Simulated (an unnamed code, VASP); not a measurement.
# Cross-check of Si3H24C8 (amorphous poly(dimethylsilane) at 500 K) between VASP and the unnamed code, part 2 of 2

Aim: how closely do two programs agree when they are given the same cell, functional and k mesh? Of the first pair: The structure shown is the start of the unnamed-code relaxation below; VASP solves that cell, so the two are compared at the walk's first step.

VASP 6.6.1 and the unnamed code.

So far: The structure; the unnamed code: relaxation, PBE with D3(BJ); VASP: single point, PBE with D3(BJ), start cell, pair 1.

## 3. VASP: single point, PBE with D3(BJ), start cell, pair 1 (continued)

Level of this step: PBE with D3(BJ); plane waves and PAW (C, Si, H) (VASP).

Numbers of over 12 decimals in the logs are rounded to 6 here.

OUTCAR, selected parts (step 3):

```text
  FREE ENERGIE OF THE ION-ELECTRON SYSTEM (eV)
  ---------------------------------------------------
  free  energy   TOTEN  =      -531.9354904688 eV

  energy  without entropy=     -531.9354904688  energy(sigma->0) =     -531.93549047
```

The run ends at a pressure of 3.20 GPa, with forces up to 5.2 eV/Å.

## 4. Differences

Known differences besides the potentials themselves: fixed occupations in the unnamed code, narrow Gaussian smearing in VASP; the cutoff is 420 eV in the unnamed code and 520 eV in VASP (PREC = Accurate, projectors in real space). Total energies have different zeros and are not compared.

Forces on 9 of the 105 atoms, those with the largest forces and the largest differences (eV/Å; atoms numbered as in POSCAR):

```
atom         unnamed x, y, z            VASP x, y, z
  C6   0.250, -3.405, -1.593   0.248, -3.382, -1.567
 C12   3.256, -0.748, -2.607   3.240, -0.760, -2.584
 C13   0.129, -0.481, -1.141   0.109, -0.452, -1.116
 C16  -2.854, -1.719, -1.734  -2.816, -1.687, -1.715
 C17    -2.188, 1.423, 2.707    -2.190, 1.392, 2.683
 C19   -2.958, 0.245, -1.864   -2.925, 0.235, -1.842
 C20   1.491, -3.067, -2.448   1.488, -3.092, -2.442
 C23    1.736, 0.559, -3.234    1.717, 0.553, -3.204
Si31   3.647, -1.705, -3.317   3.648, -1.708, -3.322
```

The forces differ by 14 meV/Å r.m.s., which is 1.2 % of the r.m.s. force of 1.150 eV/Å (both taken over all components).

## 5. The unnamed code: relaxation, PBE with D3(BJ)

This run makes the geometry at which the two programs are then compared. The cell compared in this pair holds 1186.26 Å³, against 1229.09 Å³ for the pair before.

The structure compared here is the end of the unnamed-code relaxation.

This is the run of step 2 again, met here at its other cell.

## 6. VASP: single point, PBE with D3(BJ), relaxed cell, pair 2

The same cell, functional and mesh now go to VASP, with its own data sets.

INCAR reads:

```
SYSTEM = Si3H24C8
PREC = Accurate
ENCUT = 600
EDIFF = 1E-06
NELM = 120
ISMEAR = 0
SIGMA = 0.01
LREAL = Auto
ALGO = Normal
GGA = PE
IVDW = 12
NBANDS = 176
LORBIT = 11
LWAVE = .FALSE.
LCHARG = .FALSE.
ISIF = 2
LASPH = .TRUE.
GGA_COMPAT = .FALSE.
EFERMI = MIDGAP
NCORE = 2
```

POSCAR reads:

```
Si3H24C8
1.0
   10.4844150000      0.0791100000      0.3557960000
    0.0791100000     10.4808860000     -0.2165140000
    0.3557960000     -0.2165140000     10.8126860000
C Si H
24 9 72
Direct
    0.9761200000      0.2560500000      0.4506800000
    0.9730100000      0.0555200000      0.6506000000
    0.2232000000      0.1112700000      0.5009300000
    0.9979400000      0.0058200000      0.1820600000
    0.1692800000      0.8337400000      0.3227900000
    0.8614700000      0.6551700000      0.2777200000
    0.6880800000      0.8898700000      0.3538400000
    0.8272800000      0.7499600000      0.5497200000
    0.5107500000      0.7019600000      0.7840300000
    0.3171200000      0.7299500000      0.0145800000
    0.2883300000      0.8954900000      0.7912000000
    0.1770400000      0.6280000000      0.5877700000
    0.2931300000      0.4154700000      0.7372500000
    0.9317100000      0.7160300000      0.9017100000
    0.0452100000      0.4775700000      0.0160700000
    0.9029000000      0.4489100000      0.7774100000
    0.5477700000      0.5229000000      0.4311400000
    0.5269700000      0.2334600000      0.4297600000
    0.3126100000      0.4016800000      0.3262700000
    0.6083500000      0.5102300000      0.0614800000
    0.7700500000      0.2972300000      0.1719500000
    0.3328500000      0.2065200000      0.0252000000
    0.5768500000      0.2222300000      0.8481400000
    0.5647500000      0.0319400000      0.0554000000
    0.0449000000      0.0968600000      0.4923400000
    0.0163900000      0.9345300000      0.3389700000
    0.8407600000      0.8023400000      0.3844300000
    0.3376600000      0.7316300000      0.8397600000
    0.2075600000      0.5768400000      0.7494900000
    0.0124600000      0.5550200000      0.8664600000
[... 69 atom lines left out ...]
    0.6813100000      0.2097500000      0.8385600000
    0.5537700000      0.3181000000      0.8180000000
    0.5358000000      0.1526400000      0.7838100000
    0.6693200000      0.0224100000      0.0529800000
    0.5261100000      0.0093100000      0.1486300000
    0.5304900000      0.9596900000      0.9895000000
```

KPOINTS reads:

```
Automatic mesh
0
Gamma
1 1 1
0 0 0
```

The projector-augmented-wave data sets are C, Si and H (PBE family, release 64).

Run with:

```bash
$ mpirun -np 8 vasp_gam
```

Output:

```text
[... set-up lines as in an earlier step ...]
 entering main loop
       N       E                     dE             d eps       ncg     rms          rms(c)
DAV:   1     0.118868902218E+04    0.11887E+04   -0.10084E+05   352   0.114E+03
DAV:   2    -0.426963718087E+03   -0.16157E+04   -0.15314E+04   448   0.230E+02
DAV:   4    -0.605754368879E+03   -0.57525E+01   -0.57329E+01   456   0.157E+01
DAV:   5    -0.605923885786E+03   -0.16952E+00   -0.16940E+00   472   0.261E+00    0.429E+01
[...]
DAV:  16    -0.534996665440E+03   -0.24154E-05   -0.66003E-05   456   0.194E-02    0.824E-03
DAV:  17    -0.534996663563E+03    0.18770E-05   -0.50395E-06   416   0.519E-03    0.385E-03
DAV:  18    -0.534996662702E+03    0.86041E-06   -0.74704E-07   344   0.302E-03
   1 F= -.54054474E+03 E0= -.54054474E+03  d E =0.000000E+00
```

From OUTCAR (step 6):

```text
  FREE ENERGIE OF THE ION-ELECTRON SYSTEM (eV)
  ---------------------------------------------------
  free  energy   TOTEN  =      -540.5447414850 eV

  energy  without entropy=     -540.5447414850  energy(sigma->0) =     -540.54474149
```

The run ends at a pressure of -0.06 GPa, with forces up to 0.031 eV/Å.

## 7. Differences

What differs besides the data sets and the points named for the pairs above, as far as they apply: the cutoff is 420 eV in the unnamed code and 600 eV in VASP (PREC = Accurate, projectors in real space). Total energies have different zeros and are not compared.

Compared:

```
              quantity  unnamed  VASP  difference
        pressure (GPa)    0.00  -0.06       +0.06
gap on the k mesh (eV)   4.189  4.194      -0.005
```

The largest component of a force difference here is 22 meV/Å. A gap on the mesh is an upper bound, since the band edges may lie between its points.

## 8. What came out

| Item | Value |
| --- | --- |
| r.m.s. force difference (single point, PBE with D3(BJ), start cell, pair 1) | 1.2 % of the r.m.s. force |
| difference in gap on the k mesh (single point, PBE with D3(BJ), relaxed cell, pair 2) | -0.0052 eV |
| r.m.s. force difference (single point, PBE with D3(BJ), relaxed cell, pair 2) | 11 meV/Å |

**Reading.** The r.m.s. force difference is 11 meV/Å (single point, PBE with D3(BJ), relaxed cell, pair 2), within the 12 meV/Å picked in this series as the mark of a large difference. How closely two codes agree says nothing of how well the functional describes the real material.

[Lines on the potential files, build, host, timing and source positions are cut from VASP's logs without a mark.]

[Logs are printed without paths, hosts, clocks, repeated set-up lines and the standing remarks that a program may print on its own settings, such as how far it seeks lower states.]

[Hosts, paths, dates, database ids (printed as entryN), source tags and the programs' standing remarks are cut or masked in the printed files.]

[VASP runs that did not converge can be left out without a line of their own.]
